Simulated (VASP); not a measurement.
# Al(110): what the settings do to the work function, part 5 of 5

How far does the level below the vacuum of Al(110) depend on the numerical settings, and how far on the functional?

VASP 6.6.1, plane waves and PAW; the level of theory is named at each step.

So far, highest filled level below the vacuum (eV): step 2 (the base run, PBEsol) 4.04; step 12 (a lower cutoff, ENCUT 280, PBEsol) 4.04; step 13 (another smearing width, SIGMA 0.02, PBEsol) 4.05; step 14 (another smearing width, SIGMA 0.4, PBEsol) 4.07; step 16 (another level, functional LDA, disp none) 4.15.

### Step 18. Another level, functional RPBE, disp none

This step: RPBE; plane waves and PAW (Al) (VASP 6.6.1).

The input, INCAR:

```
SYSTEM = Al
PREC = Normal
ENCUT = 350
EDIFF = 1E-06
NELM = 120
ISMEAR = 1
SIGMA = 0.1
LREAL = .FALSE.
ALGO = Normal
GGA = RP
NBANDS = 17
LORBIT = 11
LWAVE = .FALSE.
LCHARG = .FALSE.
KPAR = 4
IDIPOL = 3
LDIPOL = .TRUE.
DIPOL = 0.5 0.5 0.5
LVHAR = .TRUE.
LVACPOTAV = .TRUE.
```

The input, POSCAR:

```
Al
1.0
    4.0500000000      0.0000000000      0.0000000000
    0.0000000000      2.8637824638      0.0000000000
    0.0000000000      0.0000000000     26.5913473914
Al
7
Direct
    0.0000000000      0.0000000000      0.3384559597
    0.5000000000      0.5000000000      0.3923039731
    0.0000000000      0.0000000000      0.4461519866
    0.5000000000      0.5000000000      0.5000000000
    0.0000000000      0.0000000000      0.5538480134
    0.5000000000      0.5000000000      0.6076960269
    0.0000000000      0.0000000000      0.6615440403
```

The input, KPOINTS:

```
Automatic mesh
0
Gamma
6 9 1
0 0 0
```

The projector-augmented-wave data sets are Al (PBE family, release 64).

Run with:

```sh
$ mpirun -np 4 vasp_std
```

The log of the run:

```text
[... set-up lines as in an earlier step ...]
 entering main loop
       N       E                     dE             d eps       ncg     rms          rms(c)
DAV:   1     0.529012522587E+02    0.52901E+02   -0.52739E+03   680   0.625E+02
DAV:   2    -0.215418883737E+02   -0.74443E+02   -0.72044E+02   976   0.125E+02
DAV:   3    -0.242190251153E+02   -0.26771E+01   -0.26437E+01   856   0.258E+01
DAV:   4    -0.243208522698E+02   -0.10183E+00   -0.10173E+00  1176   0.594E+00
[...]
DAV:  22    -0.231505876120E+02   -0.46960E-05   -0.17489E-07   569   0.131E-03    0.195E-04
DAV:  23    -0.231505887976E+02   -0.11856E-05   -0.51967E-08   575   0.877E-04    0.209E-04
DAV:  24    -0.231505891467E+02   -0.34909E-06   -0.13277E-08   506   0.506E-04
 [... a notice as in an earlier step ...]

   1 F= -.23150589E+02 E0= -.23149320E+02  d E =-.380675E-02
```

Elapsed: 24 s, on 4 MPI ranks of Intel Xeon Platinum 8488C (Sapphire Rapids), shared host; peak memory 0.8 GiB.

OUTCAR, selected parts (step 18):

```text
  Total       -0.6596717     -1.1013137     -0.8712555      0.0000000      0.0000000      0.0000000
  in kB       -3.4269127     -5.7211881     -4.5260642      0.0000000      0.0000000      0.0000000
  external PRESSURE =      -4.5580550 kB  Pullay stress =       0.0000000 kB

 POSITION                                       TOTAL-FORCE (eV/Angst)
 -----------------------------------------------------------------------------------
      0.00000      0.00000      9.00000         0.000000      0.000000      0.289921
      2.02500      1.43189     10.43189        -0.000000      0.000000     -0.281350
      0.00000      0.00000     11.86378        -0.000000      0.000000     -0.017803
      2.02500      1.43189     13.29567         0.000000      0.000000     -0.000000
      0.00000      0.00000     14.72756         0.000000     -0.000000      0.017803
      2.02500      1.43189     16.15946         0.000000      0.000000      0.281350
      0.00000      0.00000     17.59135        -0.000000     -0.000000     -0.289921
 -----------------------------------------------------------------------------------
    total drift:                               -0.000000     -0.000000      0.000000

  FREE ENERGIE OF THE ION-ELECTRON SYSTEM (eV)
  ---------------------------------------------------
  free  energy   TOTEN  =       -23.1505891467 eV

  energy  without entropy=      -23.1467823977  energy(sigma->0) =      -23.14932023

[... 2 parts as in an earlier step ...]

[... 1 further part left out ...]
[key lines of the parts left out:]
E-fermi :   0.6174
```

Against the base run its depth below the vacuum changes by -0.11 eV.

### Step 19. Another level, functional optB88-vdW, disp nonlocal

This step: optB88-vdW; plane waves and PAW (Al) (VASP 6.6.1).

Edit INCAR of step 18 so:

```diff
@@ -9,3 +9,8 @@
 ALGO = Normal
-GGA = RP
+GGA = BO
+AGGAC = 0
+LUSE_VDW = .TRUE.
+PARAM1 = 0.1833333333
+PARAM2 = 0.22
+LASPH = .TRUE.
 NBANDS = 17
```

POSCAR is that of step 18.

KPOINTS is that of step 18.

Run with:

```sh
$ mpirun -np 4 vasp_std
```

The log of the run:

```text
[banner, memory and clock lines left out]
running    4 mpi-ranks, on    1 nodes
[...]
|                                                                             |
|               ----> ADVICE to this user running VASP <----                  |
|                                                                             |
|     You have switched on vdW-DFT.                                           |
|     This routine was written and supplied by Jiri Klimes. We recommend      |
|     that you carefully read and cite the following publications:            |
|       J. Klimes, D.R. Bowler, A. Michelides                                 |
|          J. Phys.: Cond Matt. 22 022201 (2010)                              |
|       J. Klimes, D.R. Bowler, A. Michelides                                 |
|          Phys. Rev. B. 83, 195131 (2011)                                    |
|     and references therein.                                                 |
|                                                                             |

 [... a notice as in an earlier step ...]

 LDA part: xc-table for (Slater+PW92), standard interpolation
 POSCAR, INCAR and KPOINTS ok, starting setup
[...]
entering main loop
       N       E                     dE             d eps       ncg     rms          rms(c)
DAV:   1     0.618397089521E+02    0.61840E+02   -0.52496E+03   680   0.625E+02
DAV:   2    -0.124037633077E+02   -0.74243E+02   -0.71834E+02   968   0.123E+02
DAV:   3    -0.151927952399E+02   -0.27890E+01   -0.27603E+01   856   0.265E+01
DAV:   4    -0.153083542851E+02   -0.11556E+00   -0.11538E+00  1208   0.622E+00
[...]
DAV:  23    -0.142824620589E+02   -0.30606E-05   -0.45905E-07   640   0.335E-03    0.902E-05
DAV:  24    -0.142824649009E+02   -0.28420E-05   -0.38304E-07   648   0.249E-03    0.663E-05
DAV:  25    -0.142824656785E+02   -0.77760E-06   -0.19194E-06   559   0.576E-03
 [... a notice as in an earlier step ...]

   1 F= -.14282466E+02 E0= -.14282183E+02  d E =-.848900E-03
```

Elapsed: 2.1 min, on 4 MPI ranks; peak memory 1.6 GiB.

Parts of OUTCAR (step 19):

```text
  Total       -1.1645073     -0.8461223     -1.2375686     -0.0000000      0.0000000      0.0000000
  in kB       -6.0494710     -4.3955003     -6.4290155     -0.0000000      0.0000000      0.0000000
  external PRESSURE =      -5.6246623 kB  Pullay stress =       0.0000000 kB

 POSITION                                       TOTAL-FORCE (eV/Angst)
 -----------------------------------------------------------------------------------
      0.00000      0.00000      9.00000         0.000000      0.000000      0.288059
      2.02500      1.43189     10.43189        -0.000000     -0.000000     -0.243200
      0.00000      0.00000     11.86378         0.000000      0.000000      0.035158
      2.02500      1.43189     13.29567         0.000000      0.000000      0.000000
      0.00000      0.00000     14.72756        -0.000000     -0.000000     -0.035158
      2.02500      1.43189     16.15946         0.000000      0.000000      0.243200
      0.00000      0.00000     17.59135         0.000000      0.000000     -0.288059
 -----------------------------------------------------------------------------------
    total drift:                                0.000000     -0.000000     -0.000000

  FREE ENERGIE OF THE ION-ELECTRON SYSTEM (eV)
  ---------------------------------------------------
  free  energy   TOTEN  =       -14.2824656785 eV

  energy  without entropy=      -14.2816167787  energy(sigma->0) =      -14.28218271

[... 2 parts as in an earlier step ...]

[... 1 further part left out ...]
[key lines of the parts left out:]
E-fermi :   0.4253
```

Against the base run its depth below the vacuum changes by +0.12 eV.

### Step 20. Another level, functional r2SCAN, disp none

This step: r2SCAN; plane waves and PAW (Al) (VASP 6.6.1).

Edit INCAR of step 19 so:

```diff
@@ -9,7 +9,3 @@
 ALGO = Normal
-GGA = BO
-AGGAC = 0
-LUSE_VDW = .TRUE.
-PARAM1 = 0.1833333333
-PARAM2 = 0.22
+METAGGA = R2SCAN
 LASPH = .TRUE.
```

POSCAR is that of step 19.

KPOINTS is that of step 19.

Run with:

```sh
$ mpirun -np 4 vasp_std
```

The log of the run:

```text
[banner, memory and clock lines left out]
running    4 mpi-ranks, on    1 nodes
[...]
[... a notice as in an earlier step ...]

 LDA part: xc-table for (None), standard interpolation
 POSCAR, INCAR and KPOINTS ok, starting setup
[...]
entering main loop
       N       E                     dE             d eps       ncg     rms          rms(c)
DAV:   1     0.293138538615E+02    0.29314E+02   -0.53709E+03   680   0.634E+02
DAV:   2    -0.451186421772E+02   -0.74432E+02   -0.72098E+02   968   0.124E+02
DAV:   3    -0.478000648560E+02   -0.26814E+01   -0.26527E+01   861   0.263E+01
DAV:   4    -0.478997319913E+02   -0.99667E-01   -0.99528E-01  1192   0.582E+00
[...]
DAV:  21    -0.453725386351E+02   -0.13481E-04   -0.12464E-06   594   0.602E-03    0.125E-03
DAV:  22    -0.453725409020E+02   -0.22669E-05   -0.12687E-07   588   0.305E-03    0.807E-04
DAV:  23    -0.453725418060E+02   -0.90403E-06   -0.67592E-08   512   0.228E-03
 [... a notice as in an earlier step ...]

   1 F= -.45372542E+02 E0= -.45372451E+02  d E =-.272552E-03
```

Run time: 66 s. Hardware: 4 MPI ranks; peak memory 0.83 GiB; 4.3 min of CPU time.

From OUTCAR (step 20):

```text
  Total       -3.7261352     -5.2293093     -3.0102186      0.0000000      0.0000000      0.0000000
  in kB      -19.3568103    -27.1656137    -15.6377128      0.0000000      0.0000000      0.0000000
  external PRESSURE =     -20.7200456 kB  Pullay stress =       0.0000000 kB

 POSITION                                       TOTAL-FORCE (eV/Angst)
 -----------------------------------------------------------------------------------
      0.00000      0.00000      9.00000         0.000000     -0.000000      0.523485
      2.02500      1.43189     10.43189        -0.000000      0.000000     -0.241392
      0.00000      0.00000     11.86378         0.000000      0.000000     -0.048186
      2.02500      1.43189     13.29567        -0.000000      0.000000      0.000000
      0.00000      0.00000     14.72756        -0.000000      0.000000      0.048186
      2.02500      1.43189     16.15946        -0.000000      0.000000      0.241392
      0.00000      0.00000     17.59135         0.000000      0.000000     -0.523485
 -----------------------------------------------------------------------------------
    total drift:                                0.000000     -0.000000     -0.000000

  FREE ENERGIE OF THE ION-ELECTRON SYSTEM (eV)
  ---------------------------------------------------
  free  energy   TOTEN  =       -45.3725418060 eV

  energy  without entropy=      -45.3722692545  energy(sigma->0) =      -45.37245096

[... 2 parts as in an earlier step ...]

[... 1 further part left out ...]
[key lines of the parts left out:]
E-fermi :   0.5169
```

Against the base run its depth below the vacuum changes by +0.02 eV.

### Step 21. The series together

Times are for 4 MPI ranks of Intel Xeon Platinum 8488C (Sapphire Rapids), shared host. The runs compared:

```csv
no.,functional,highest filled level below the vacuum (eV),time,memory (GiB)
1,LDA,4.149,18 s,0.71
2,PBE,3.992,23 s,0.79
3,RPBE,3.925,24 s,0.8
4,optB88-vdW,4.155,2.1 min,1.6
5,r2SCAN,4.054,66 s,0.83
```

### Step 22. All runs together

This step: slab, study of settings, base PBEsol; plane waves and PAW (VASP 6.6.1).

No new run; the numbers come from the runs before.

Numbers from this step:

```
highest filled level below the vacuum : 4.039 eV
```

Energies of other functionals are not comparable and are left out. All runs:

```csv
change from the base run,level below the vacuum (eV),shift (eV),energy change (meV/atom),core seconds
base,4.039,0,0,96
mesh 3 x 3,4.031,-0.008,66.1,26.4
mesh 3 x 6,4.115,0.076,5.1,44
mesh 9 x 12,4.019,-0.02,-0.3,128
vacuum 5 A,-,-,6,32
vacuum 8 A,-,-,0.7,48
vacuum 24 A,4.039,0,0,104
cutoff 210 eV,4.037,-0.002,11.8,37.6
cutoff 280 eV,4.038,-0.001,3.4,61.6
smearing 0.02 eV,4.053,0.014,0.1,76.8
smearing 0.4 eV,4.065,0.026,-1.3,84
LDA,4.149,0.11,-,70.4
PBE,3.992,-0.047,-,92
RPBE,3.925,-0.114,-,96
optB88-vdW,4.155,0.116,-,496
r2SCAN,4.054,0.015,-,264
```

### Step 23. Summary of results

```
highest filled level below the vacuum : 4.04 eV
```

**Reading.** The base run puts the highest filled level 4.04 eV below the vacuum at the upper face. Among the meshes tried the largest shift is 0.08 eV (mesh 3 x 6, at 0.46 times the cost). The vacuum widths shift it by about 0.01 eV or less. The lower cutoffs shift it by about 0.01 eV or less. Among the smearing widths the largest shift is 0.03 eV (smearing 0.4 eV, at 0.88 times the cost). With vacuum 5 A and vacuum 8 A no flat vacuum forms, so no level is given there, and the line on vacuum widths holds for the others alone. The functionals span 0.23 eV, from RPBE to optB88-vdW. The program warns that it found no field-free region at its default tolerance, also in runs whose level could not be checked against a flat part of the potential; that adds doubt to those levels. The thickness of the slab was not varied, and the small cell can't reconstruct. Costs come from a shared host, and the base run also writes a finer density of states, so small ratios mean little. All runs hold the atoms as cut and share one family of PAW data sets, so relaxation and each functional's own lattice are left out. LASPH is on in the runs with optB88-vdW and r2SCAN and off in those with LDA, PBE, PBEsol and RPBE, so these rows differ in more than the functional.

[Lines on the potential files, build, host, timing and source positions are cut from VASP's logs without a mark.]

[Logs are printed without paths, hosts, clocks, repeated set-up lines and the standing remarks that a program may print on its own settings, such as how far it seeks lower states.]

[Hosts, paths, dates, database ids (printed as entryN), source tags and the programs' standing remarks are cut or masked in the printed files.]

[Runs that stopped without an error message from VASP are left out.]

[In band tables of VASP the shares of atoms and orbitals are scaled to a sum of 1 inside the atoms' spheres.]
